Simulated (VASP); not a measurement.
# SbAs (WC type) (P-6m2) in VASP: single point with PBE

Aim: the single point of SbAs (WC type) with PBE.

All numbers are computed with VASP 6.6.1; they aren't measurements. Logs are shortened: lines on timing, memory, paths and dates and some standing lists are left out, and cuts for length are marked.

## 1. The cell of the first run

Symmetry: P-6m2, No. 187, hexagonal system. The conventional cell has a = 3.987 Å, b = 3.987 Å, c = 3.874 Å, α = 90.00°, β = 90.00°, γ = 120.00°. Within 4.0 Å of Sb (site symmetry -6m2) lie 6 As at 3.01 Å and 8 Sb at 3.87 to 3.99 Å. Within 4.0 Å of As (site symmetry -6m2) lie 6 Sb at 3.01 Å and 8 As at 3.87 to 3.99 Å.

## 2. Single point, PBE (26.66 Å³/atom)

Input file INCAR:

```
PREC = Accurate ; ENCUT = 500
EDIFF = 1E-6 ; ISMEAR = -1
SIGMA = 0.03 ; LREAL = F
LASPH = T ; NELM = 120
ALGO = Normal ; ISIF = 2
LWAVE = F ; LCHARG = F
GGA = PE ; NBANDS = 12
GGA_COMPAT = F
```

Input file KPOINTS:

```
Automatic mesh
0
Gamma
  13 13 12
```

Input file POSCAR:

```
SbAs
1.0
    3.9866351384      0.0000000000      0.0000000000
   -1.9933175692      3.4525273055      0.0000000000
    0.0000000000      0.0000000000      3.8738386988
Sb As
1 1
Direct
    0.0000000000      0.0000000000      0.0000000000
    0.3333333333      0.6666666667      0.5000000000
```

Potentials or basis: VASP PAW PBE potentials, release 64 (Sb, As).

Command:

```
$ cat potpaw_PBE.64/Sb/POTCAR potpaw_PBE.64/As/POTCAR > POTCAR
$ mpirun -np 1 vasp_std > vasp.out
```

OUTCAR:

```text
PREC = Accurate
   ENCUT = 500
   EDIFF = 1E-6
   ISMEAR = -1
   LREAL = F
   LASPH = T
   NELM = 120
   ISIF = 2
   GGA = PE

 ion  position               nearest neighbor table
   1  0.000  0.000  0.000-   2 3.01   2 3.01   2 3.01   2 3.01   2 3.01   2 3.01
   2  0.333  0.667  0.500-   1 3.01   1 3.01   1 3.01   1 3.01   1 3.01   1 3.01

  LATTYP: Found a hexagonal cell.
 ALAT       =     3.9866351384
 C/A-ratio  =     0.9717063549

  Lattice vectors:

 A1 = (   3.9866351384,   0.0000000000,   0.0000000000)
 A2 = (  -1.9933175692,   3.4525273055,   0.0000000000)
 A3 = (   0.0000000000,   0.0000000000,   3.8738386988)

Analysis of symmetry for initial positions (statically):
=====================================================================
 Subroutine PRICEL returns:
 Original cell was already a primitive cell.

 Routine SETGRP: Setting up the symmetry group for a
 hexagonal supercell.

 Subroutine GETGRP returns: Found 12 space group operations
 (whereof 12 operations were pure point group operations)
 out of a pool of 24 trial point group operations.

The static configuration has the point symmetry D_3h.

Analysis of symmetry for dynamics (positions and initial velocities):
=====================================================================
 Subroutine PRICEL returns:
 Original cell was already a primitive cell.

 Routine SETGRP: Setting up the symmetry group for a
 hexagonal supercell.

 Subroutine GETGRP returns: Found 12 space group operations
 (whereof 12 operations were pure point group operations)
 out of a pool of 24 trial point group operations.

The dynamic configuration has the point symmetry D_3h.

 Subroutine INISYM returns: Found 12 space group operations
 (whereof 12 operations are pure point group operations),
 and found     1 'primitive' translations

----------------------------------------------------------------------------------------

                                     Primitive cell

  volume of cell :      53.3194

  direct lattice vectors                    reciprocal lattice vectors
     3.986635138  0.000000000  0.000000000     0.250838104  0.144821447  0.000000000
    -1.993317569  3.452527305  0.000000000     0.000000000  0.289642894  0.000000000
     0.000000000  0.000000000  3.873838699     0.000000000  0.000000000  0.258141879

  length of vectors
     3.986635138  3.986635138  3.873838699     0.289642894  0.289642894  0.258141879

  position of ions in fractional coordinates (direct lattice)
     0.000000000  0.000000000  0.000000000
     0.333333333  0.666666667  0.500000000

  ion indices of the primitive-cell ions
   primitive index   ion index
                 1           1
                 2           2

----------------------------------------------------------------------------------------

 KPOINTS: Automatic mesh

Automatic generation of k-mesh.
 Grid dimensions read from file:
 generate k-points for:   13   13   12

 Generating k-lattice:

  Cartesian coordinates                     Fractional coordinates (reciprocal lattice)
     0.019295239  0.011140111  0.000000000     0.076923077  0.000000000  0.000000000
     0.000000000  0.022280223  0.000000000     0.000000000  0.076923077  0.000000000
     0.000000000  0.000000000  0.021511823     0.000000000  0.000000000  0.083333333

  Length of vectors
     0.022280223  0.022280223  0.021511823

  Shift w.r.t. Gamma in fractional coordinates (k-lattice)
     0.000000000  0.000000000  0.000000000

 Subroutine IBZKPT returns following result:
 ===========================================

 Found    147 irreducible k-points:

 Following reciprocal coordinates:
            Coordinates               Weight
  0.000000  0.000000  0.000000      1.000000
  0.076923 -0.000000  0.000000      6.000000
  0.153846 -0.000000  0.000000      6.000000
  0.230769  0.000000  0.000000      6.000000
  0.307692 -0.000000  0.000000      6.000000
  0.384615 -0.000000  0.000000      6.000000
[... 16 lines left out ...]
  0.076923 -0.000000  0.083333     12.000000
  0.153846 -0.000000  0.083333     12.000000
 [... further k-points ...]
   k-points           NKPTS =    147   k-points in BZ     NKDIM =    147   number of bands    NBANDS=     12
   number of dos      NEDOS =    301   number of ions     NIONS =      2
   total plane-waves  NPLWV =  25200
   dimension x,y,z NGX =    30 NGY =   30 NGZ =   28
   dimension x,y,z NGXF=    60 NGYF=   60 NGZF=   56
   ions per type =               1   1
   NGX,Y,Z   is equivalent  to a cutoff of  12.51, 12.51, 12.02 a.u.
   NGXF,Y,Z  is equivalent  to a cutoff of  25.02, 25.02, 24.03 a.u.
 SYSTEM =  unknown system
   PREC   = accura    normal or accurate (medium, high low for compatibility)
   ISTART =      0    job   : 0-new  1-cont  2-samecut
   ICHARG =      2    charge: 1-file 2-atom 10-const
   ISPIN  =      1    spin polarized calculation?
   LNONCOLLINEAR =      F non collinear calculations
   LSORBIT =      F    spin-orbit coupling
   LASPH  =      T    aspherical Exc in radial PAW
   ENCUT  =  500.0 eV  36.75 Ry    6.06 a.u.   7.27  7.27  7.06*2*pi/ulx,y,z
   NELM   =    120;   NELMIN=  2; NELMDL= -5     # of ELM steps
   EDIFF  = 0.1E-05   stopping-criterion for ELM
   LREAL  =      F    real-space projection
   EDIFFG = 0.1E-04   stopping-criterion for IOM
   NSW    =      0    number of steps for IOM
   IBRION =     -1    ionic relax: 0-MD 1-quasi-New 2-CG
   NFREE  =      0    steps in history (QN), initial steepest desc. (CG)
   ISIF   =      2    stress and relaxation
   ISYM   =      2    0-nonsym 1-usesym 2-fastsym
   POTIM  = 0.5000    time-step for ionic-motion
   TEBEG  =    0.0;   TEEND  =   0.0 temperature during run
   PSTRESS=    0.0 pullay stress
   NELECT =      10.0000    total number of electrons
   NUPDOWN=      -1.0000    fix difference up-down
   EMIN   =  10.00;   EMAX   =-10.00  energy-range for DOS
   EFERMI =   0.00;   METHOD = LEGACY
   ISMEAR =    -1;   SIGMA  =   0.03  broadening in eV -4-tet -1-fermi 0-gaus
   EFERMI_NEDOS =   21; number of points for ismear=-14 and -15
   IALGO  =     38    algorithm
   IMIX   =      4    mixing-type and parameters
     AMIX     =   0.40;   BMIX     =  1.00
     AMIX_MAG =   1.60;   BMIX_MAG =  1.00
  volume/ion in A,a.u.               =      26.66       179.91
  Fermi-wavevector in a.u.,A,eV,Ry     =   0.937087  1.770837 11.947705  0.878132
  Thomas-Fermi vector in A             =   2.064162
   LORBIT       =      0    0 simple, 1 ext, 2 COOP (PROOUT), +10 PAW based schemes
   GGA     = PE    functional components
   LHFCALC =     F    Hartree Fock is set to
   AEXX    =    0.0000 exact exchange contribution
   IVDW    =     0    specifies the selected vdW correction
   LEPSILON=     F    determine dielectric tensor
   LRPA    =     F    only Hartree local field effects (RPA)
 non-spin polarized calculation
  energy-cutoff  :      500.00
  volume of cell :       53.32
 maximum number of plane-waves:      1388
 NGX is ok and might be reduce to    30
   NGX = 15   NGY = 15   NGZ = 15

 number of electron      10.0000000 magnetization

 number of electron       9.9999999 magnetization

 Free energy of the ion-electron system (eV)
  ---------------------------------------------------
  ext. energy  EPLUGINS =         0.00000000
  ---------------------------------------------------
  free energy    TOTEN  =        -8.41568565 eV

  energy without entropy =       -8.41161471  energy(sigma->0) =       -8.41365018

 E-fermi :   5.8717     XC(G=0):  -9.6632

 val. band max:        5.8687904355   @ k =   0.4615   0.0000   0.1667
 cond. band min:       5.8761293075   @ k =   0.1538   0.0769   0.1667
 fundamental gap:      0.0073388721
 Fermi energy:         5.8717226104

 k-point     1 :       0.0000    0.0000    0.0000
  band No.  band energies     occupation
      1      -7.1949      2.00000
      2      -0.0068      2.00000
      3       3.1741      2.00000
      4       4.6475      2.00000
      5       4.6475      2.00000
      6       8.0558      0.00000
      7       8.0558      0.00000
      8       9.5703      0.00000
      9      11.6070      0.00000
     10      12.3197      0.00000
     11      15.6429      0.00000
     12      15.6429      0.00000

 k-point     2 :       0.0769   -0.0000    0.0000
  band No.  band energies     occupation
      1      -7.1328      2.00000
      2      -0.1527      2.00000
      3       3.2404      2.00000
      4       4.4978      2.00000
      5       4.5331      2.00000
      6       7.9024      0.00000
      7       8.2737      0.00000
      8       9.8155      0.00000
      9      11.3306      0.00000
     10      12.6882      0.00000
     11      15.2793      0.00000
     12      15.5488      0.00000

 k-point     3 :       0.1538   -0.0000    0.0000
  band No.  band energies     occupation
      1      -6.9484      2.00000
      2      -0.5745      2.00000
      3       3.4366      2.00000
      4       4.1523      2.00000
      5       4.2893      2.00000
      6       7.5885      0.00000
      7       8.8043      0.00000
      8      10.4739      0.00000
      9      10.6412      0.00000
     10      13.1524      0.00000
     11      15.0923      0.00000
     12      15.3924      0.00000

 k-point     4 :       0.2308    0.0000    0.0000
  band No.  band energies     occupation
      1      -6.6490      2.00000
      2      -1.2122      2.00000
      3       3.7543      2.00000
      4       3.7675      2.00000
      5       4.0557      2.00000
      6       7.3461      0.00000
      7       9.4305      0.00000
      8       9.7644      0.00000
      9      11.1578      0.00000
     10      12.9128      0.00000
     11      15.3890      0.00000
     12      16.0011      0.00000

 k-point     5 :       0.3077   -0.0000    0.0000
  band No.  band energies     occupation
      1      -6.2521      2.00000
      2      -1.9616      2.00000
      3       3.4346      2.00000
      4       3.8810      2.00000
      5       4.1736      2.00000
      6       7.2790      0.00000
      7       8.8546      0.00000
      8       9.9735      0.00000
      9      10.9628      0.00000
     10      13.4815      0.00000
     11      15.7048      0.00000
     12      15.7075      0.00000
[... 228 lines left out ...]
      1      -4.9325      2.00000
      2      -3.6016      2.00000
      3       1.0908      2.00000
      4       5.6223      1.99951
      5       6.2692      0.00000
      6       6.8666      0.00000
      7       7.0526      0.00000
      8       9.3780      0.00000
      9      12.5440      0.00000
     10      12.9789      0.00000
     11      12.9863      0.00000
     12      14.2810      0.00000

 k-point    22 :       0.0000    0.0000    0.0833
  band No.  band energies     occupation
      1      -7.1300      2.00000
      2      -0.3567      2.00000
      3       3.4248      2.00000
      4       4.7079      2.00000
      5       4.7079      2.00000
      6       8.0566      0.00000
      7       8.0566      0.00000
      8       9.8323      0.00000
      9      11.3090      0.00000
     10      12.4049      0.00000
     11      14.8527      0.00000
     12      14.8527      0.00000

 k-point    23 :       0.0769   -0.0000    0.0833
  band No.  band energies     occupation
      1      -7.0680      2.00000
      2      -0.4528      2.00000
      3       3.3137      2.00000
      4       4.5596      2.00000
      5       4.7374      2.00000
      6       7.8946      0.00000
      7       8.2635      0.00000
      8      10.0449      0.00000
      9      11.0522      0.00000
     10      12.7143      0.00000
     11      14.7605      0.00000
     12      14.8965      0.00000

 k-point    24 :       0.1538   -0.0000    0.0833
  band No.  band energies     occupation
      1      -6.8843      2.00000
      2      -0.7612      2.00000
      3       3.1109      2.00000
      4       4.2169      2.00000
      5       4.7918      2.00000
      6       7.5720      0.00000
      7       8.7591      0.00000
      8      10.2408      0.00000
      9      10.7710      0.00000
     10      13.2029      0.00000
     11      14.6175      0.00000
     12      15.1697      0.00000

 [... further k-points ...]
[... 5 lines left out ...]
  --------------------------------------------------------------------------------------
  -------------------------------------------------------------------------------------
  Total       -0.9033179     -0.9033179     -1.3869181      0.0000000      0.0000000      0.0000000
  in kB      -27.1435140    -27.1435140    -41.6750625      0.0000000      0.0000000      0.0000000
  external PRESSURE =     -31.9873635 kB  Pullay stress =       0.0000000 kB

 VOLUME and BASIS-vectors are now :
 -----------------------------------------------------------------------------
  energy-cutoff  :      500.00
  volume of cell :       53.32
      direct lattice vectors                 reciprocal lattice vectors
     3.986635138  0.000000000  0.000000000     0.250838104  0.144821447  0.000000000
    -1.993317569  3.452527305  0.000000000     0.000000000  0.289642894  0.000000000
     0.000000000  0.000000000  3.873838699     0.000000000  0.000000000  0.258141879

 POSITION                                       TOTAL-FORCE (eV/Angst)
 -----------------------------------------------------------------------------------
      0.00000      0.00000      0.00000         0.000000     -0.000000      0.000000
     -0.00000      2.30168      1.93692        -0.000000      0.000000      0.000000
 -----------------------------------------------------------------------------------
    total drift:                                0.000000     -0.000000     -0.000000

  FREE ENERGIE OF THE ION-ELECTRON SYSTEM (eV)
  ---------------------------------------------------
  free  energy   TOTEN  =        -8.4156856539 eV

  energy  without entropy=       -8.4116147098  energy(sigma->0) =       -8.41365018
```

Wall time 62 s (1 thread of Intel Xeon 8481C, shared host); peak memory 0.24 GiB.

What came out:

| Item | Value |
| --- | --- |
| Free energy | -8.4157 eV |
| Pressure | -3.2 GPa |
| Band gap on the k mesh | zero (bands 5 and 6 overlap by 2.68 eV) |

Levels at points of the mesh, in eV from the Fermi level:
```
           k point  band 2  band 3  band 4  band 5  band 6  band 7  band 8  band 9
(0.00, 0.00, 0.00)   -5.88   -2.70   -1.22   -1.22    2.18    2.18    3.70    5.74
(0.00, 0.00, 0.50)  -10.21    0.27    0.27    0.53    1.14    1.40    1.40    7.12
```

Caveat: the cell stands under tension; spin-orbit coupling is left out, which moves the levels of the heavy elements.
